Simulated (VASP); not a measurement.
OSZICAR of a VASP run on Ge63:

File OSZICAR:
```
...
RMM:   7    -0.273526166876E+03    0.73755E+00   -0.16437E+00   636   0.241E+00    0.184E+00
RMM:   8    -0.273593047136E+03   -0.66880E-01   -0.22923E-01   643   0.997E-01    0.504E-01
RMM:   9    -0.273609708348E+03   -0.16661E-01   -0.26203E-02   649   0.318E-01    0.309E-01
RMM:  10    -0.273619261013E+03   -0.95527E-02   -0.15485E-02   638   0.231E-01    0.101E-01
RMM:  11    -0.273620068657E+03   -0.80764E-03   -0.26408E-03   676   0.884E-02    0.586E-02
RMM:  12    -0.273620376036E+03   -0.30738E-03   -0.11010E-03   647   0.514E-02    0.259E-02
RMM:  13    -0.273620483486E+03   -0.10745E-03   -0.26874E-04   659   0.297E-02    0.896E-03
RMM:  14    -0.273620487200E+03   -0.37142E-05   -0.48162E-05   495   0.108E-02
   1 F= -.27362049E+03 E0= -.27358403E+03  d E =-.273620E+03  mag=     2.0000
       N       E                     dE             d eps       ncg     rms          rms(c)
DAV:   1    -0.273679032677E+03   -0.58549E-01   -0.14286E+00   696   0.220E+00    0.424E-01
RMM:   2    -0.273689785624E+03   -0.10753E-01   -0.12139E-01   636   0.598E-01    0.137E-01
RMM:   3    -0.273691718493E+03   -0.19329E-02   -0.18290E-02   668   0.234E-01    0.706E-02
RMM:   4    -0.273691891348E+03   -0.17285E-03   -0.25625E-03   652   0.875E-02    0.329E-02
RMM:   5    -0.273691946829E+03   -0.55481E-04   -0.60006E-04   712   0.391E-02    0.184E-02
RMM:   6    -0.273691954013E+03   -0.71847E-05   -0.86813E-05   515   0.149E-02
   2 F= -.27369195E+03 E0= -.27365703E+03  d E =-.714668E-01  mag=     2.0000
       N       E                     dE             d eps       ncg     rms          rms(c)
DAV:   1    -0.273697738297E+03   -0.57915E-02   -0.50903E-01   680   0.132E+00    0.251E-01
RMM:   2    -0.273701521340E+03   -0.37830E-02   -0.42752E-02   636   0.356E-01    0.813E-02
RMM:   3    -0.273702198685E+03   -0.67735E-03   -0.63464E-03   666   0.139E-01    0.415E-02
RMM:   4    -0.273702268914E+03   -0.70229E-04   -0.92948E-04   662   0.518E-02    0.204E-02
RMM:   5    -0.273702286734E+03   -0.17820E-04   -0.19765E-04   665   0.227E-02    0.112E-02
RMM:   6    -0.273702289142E+03   -0.24071E-05   -0.28187E-05   418   0.885E-03
   3 F= -.27370229E+03 E0= -.27366831E+03  d E =-.818019E-01  mag=     2.0000
       N       E                     dE             d eps       ncg     rms          rms(c)
DAV:   1    -0.273702342132E+03   -0.55398E-04   -0.38010E-03   728   0.114E-01    0.212E-02
RMM:   2    -0.273702368749E+03   -0.26616E-04   -0.30724E-04   636   0.302E-02    0.670E-03
RMM:   3    -0.273702372863E+03   -0.41143E-05   -0.41657E-05   449   0.116E-02    0.327E-03
RMM:   4    -0.273702373137E+03   -0.27374E-06   -0.61413E-06   354   0.422E-03
   4 F= -.27370237E+03 E0= -.27366831E+03  d E =-.818859E-01  mag=     2.0000
       N       E                     dE             d eps       ncg     rms          rms(c)
DAV:   1    -0.273709680688E+03   -0.73078E-02   -0.12719E-01   680   0.667E-01    0.108E-01
RMM:   2    -0.273710378953E+03   -0.69826E-03   -0.85292E-03   636   0.164E-01    0.373E-02
RMM:   3    -0.273710517486E+03   -0.13853E-03   -0.12941E-03   670   0.643E-02    0.229E-02
RMM:   4    -0.273710525562E+03   -0.80760E-05   -0.16609E-04   650   0.235E-02    0.102E-02
RMM:   5    -0.273710528151E+03   -0.25892E-05   -0.34898E-05   446   0.107E-02
   5 F= -.27371053E+03 E0= -.27367655E+03  d E =-.815501E-02  mag=     2.0000
       N       E                     dE             d eps       ncg     rms          rms(c)
DAV:   1    -0.273714091883E+03   -0.35663E-02   -0.18820E-01   682   0.811E-01    0.132E-01
RMM:   2    -0.273715145428E+03   -0.10535E-02   -0.12768E-02   636   0.200E-01    0.458E-02
RMM:   3    -0.273715357332E+03   -0.21190E-03   -0.19474E-03   673   0.788E-02    0.288E-02
RMM:   4    -0.273715370207E+03   -0.12875E-04   -0.25040E-04   652   0.289E-02    0.123E-02
RMM:   5    -0.273715374759E+03   -0.45523E-05   -0.54275E-05   487   0.130E-02
   6 F= -.27371537E+03 E0= -.27368147E+03  d E =-.130016E-01  mag=     2.0000
       N       E                     dE             d eps       ncg     rms          rms(c)
DAV:   1    -0.273715656802E+03   -0.28660E-03   -0.31546E-02   720   0.332E-01    0.537E-02
RMM:   2    -0.273715837386E+03   -0.18058E-03   -0.21765E-03   636   0.826E-02    0.191E-02
RMM:   3    -0.273715873795E+03   -0.36408E-04   -0.33561E-04   676   0.326E-02    0.125E-02
RMM:   4    -0.273715875178E+03   -0.13836E-05   -0.42292E-05   461   0.120E-02
   7 F= -.27371588E+03 E0= -.27368199E+03  d E =-.135020E-01  mag=     2.0000
       N       E                     dE             d eps       ncg     rms          rms(c)
DAV:   1    -0.273721236559E+03   -0.53628E-02   -0.19005E-01   650   0.725E-01    0.101E-01
RMM:   2    -0.273722189861E+03   -0.95330E-03   -0.10841E-02   636   0.168E-01    0.366E-02
RMM:   3    -0.273722401386E+03   -0.21153E-03   -0.17441E-03   672   0.675E-02    0.271E-02
RMM:   4    -0.273722415848E+03   -0.14462E-04   -0.21263E-04   614   0.242E-02    0.180E-02
RMM:   5    -0.273722415424E+03    0.42426E-06   -0.50667E-05   506   0.124E-02
   8 F= -.27372242E+03 E0= -.27368993E+03  d E =-.654025E-02  mag=     2.0000
       N       E                     dE             d eps       ncg     rms          rms(c)
DAV:   1    -0.273721748963E+03    0.66689E-03   -0.17040E+00   636   0.217E+00    0.304E-01
RMM:   2    -0.273730525714E+03   -0.87768E-02   -0.98742E-02   636   0.506E-01    0.107E-01
RMM:   3    -0.273732451576E+03   -0.19259E-02   -0.15706E-02   668   0.204E-01    0.810E-02
RMM:   4    -0.273732590975E+03   -0.13940E-03   -0.18934E-03   659   0.730E-02    0.509E-02
RMM:   5    -0.273732607946E+03   -0.16971E-04   -0.42624E-04   643   0.362E-02    0.135E-02
RMM:   6    -0.273732614791E+03   -0.68450E-05   -0.10362E-04   531   0.159E-02    0.905E-03
RMM:   7    -0.273732614333E+03    0.45852E-06   -0.20645E-05   406   0.705E-03
   9 F= -.27373261E+03 E0= -.27370416E+03  d E =-.167392E-01  mag=     2.0000
       N       E                     dE             d eps       ncg     rms          rms(c)
DAV:   1    -0.273737574410E+03   -0.49596E-02   -0.17047E-01   704   0.696E-01    0.934E-02
RMM:   2    -0.273738302872E+03   -0.72846E-03   -0.89440E-03   636   0.152E-01    0.328E-02
RMM:   3    -0.273738470747E+03   -0.16787E-03   -0.14166E-03   666   0.613E-02    0.241E-02
RMM:   4    -0.273738484961E+03   -0.14214E-04   -0.18571E-04   612   0.223E-02    0.154E-02
RMM:   5    -0.273738484915E+03    0.45758E-07   -0.40046E-05   475   0.110E-02
  10 F= -.27373848E+03 E0= -.27371131E+03  d E =-.587058E-02  mag=     2.0000
       N       E                     dE             d eps       ncg     rms          rms(c)
DAV:   1    -0.273741361300E+03   -0.28763E-02   -0.42411E-01   636   0.109E+00    0.146E-01
RMM:   2    -0.273743206803E+03   -0.18455E-02   -0.22374E-02   636   0.240E-01    0.519E-02
RMM:   3    -0.273743633062E+03   -0.42626E-03   -0.35474E-03   667   0.968E-02    0.384E-02
RMM:   4    -0.273743669451E+03   -0.36389E-04   -0.45265E-04   656   0.353E-02    0.227E-02
RMM:   5    -0.273743673619E+03   -0.41688E-05   -0.97038E-05   568   0.172E-02
  11 F= -.27374367E+03 E0= -.27371829E+03  d E =-.110593E-01  mag=     2.0000
       N       E                     dE             d eps       ncg     rms          rms(c)
DAV:   1    -0.273729359009E+03    0.14310E-01   -0.16896E+00   668   0.218E+00    0.296E-01
RMM:   2    -0.273736905563E+03   -0.75466E-02   -0.90286E-02   636   0.479E-01    0.104E-01
RMM:   3    -0.273738619845E+03   -0.17143E-02   -0.14194E-02   667   0.193E-01    0.766E-02
RMM:   4    -0.273738769794E+03   -0.14995E-03   -0.17761E-03   652   0.705E-02    0.400E-02
RMM:   5    -0.273738801922E+03   -0.32128E-04   -0.37370E-04   652   0.332E-02    0.117E-02
RMM:   6    -0.273738808907E+03   -0.69847E-05   -0.90580E-05   512   0.139E-02
  12 F= -.27373881E+03 E0= -.27371613E+03  d E =-.619457E-02  mag=     2.0000
       N       E                     dE             d eps       ncg     rms          rms(c)
DAV:   1    -0.273739484524E+03   -0.68260E-03   -0.89983E-01   636   0.159E+00    0.211E-01
RMM:   2    -0.273743322892E+03   -0.38384E-02   -0.46064E-02   636   0.343E-01    0.752E-02
RMM:   3    -0.273744202315E+03   -0.87942E-03   -0.72755E-03   667   0.138E-01    0.517E-02
RMM:   4    -0.273744293197E+03   -0.90882E-04   -0.95728E-04   654   0.510E-02    0.282E-02
RMM:   5    -0.273744318510E+03   -0.25313E-04   -0.19626E-04   634   0.238E-02    0.889E-03
RMM:   6    -0.273744322319E+03   -0.38088E-05   -0.40102E-05   458   0.978E-03
  13 F= -.27374432E+03 E0= -.27371978E+03  d E =-.117080E-01  mag=     2.0000
       N       E                     dE             d eps       ncg     rms          rms(c)
DAV:   1    -0.273745571356E+03   -0.12528E-02   -0.12115E-01   664   0.598E-01    0.863E-02
RMM:   2    -0.273746157253E+03   -0.58590E-03   -0.69402E-03   636   0.138E-01    0.301E-02
RMM:   3    -0.273746279725E+03   -0.12247E-03   -0.10676E-03   665   0.548E-02    0.203E-02
RMM:   4    -0.273746287048E+03   -0.73232E-05   -0.13915E-04   595   0.199E-02    0.104E-02
RMM:   5    -0.273746287842E+03   -0.79363E-06   -0.27652E-05   433   0.916E-03
  14 F= -.27374629E+03 E0= -.27372251E+03  d E =-.196552E-02  mag=     2.0000
       N       E                     dE             d eps       ncg     rms          rms(c)
DAV:   1    -0.273746412795E+03   -0.12575E-03   -0.28233E-02   696   0.288E-01    0.411E-02
RMM:   2    -0.273746553231E+03   -0.14044E-03   -0.16551E-03   636   0.671E-02    0.150E-02
RMM:   3    -0.273746582924E+03   -0.29693E-04   -0.26311E-04   633   0.269E-02    0.107E-02
RMM:   4    -0.273746583643E+03   -0.71982E-06   -0.32394E-05   433   0.983E-03
  15 F= -.27374658E+03 E0= -.27372314E+03  d E =-.226132E-02  mag=     2.0000
```

Problem. Which electronic solver shows in the log?

Solution. It is blocked Davidson (DAV) for the opening step and then RMM-DIIS (RMM), as the later ionic steps show in full. The INCAR had ALGO = Fast.

Problem. How was spin treated?

Solution. Collinear spin (ISPIN = 2): the summary line carries one mag value, 2.00 μB in the cell.

Problem. Can the final energy be trusted as converged?

Solution. Self-consistency was reached. It stopped with EDIFF = 1E-5, NELM = 100, NSW = 60 and EDIFFG = -0.03 after 15 ionic steps (PBE GGA, plane waves, VASP's PBE PAW potentials (set 64)). The supercell is sampled at Γ alone, which is coarse: total energies, pressure and levels can be off, energies of defects by several tenths of an eV.

The cell is a supercell with a defect, built from Ge (diamond): vac_Ge. The total moment is imposed (NUPDOWN), so this need not be the lowest spin state.
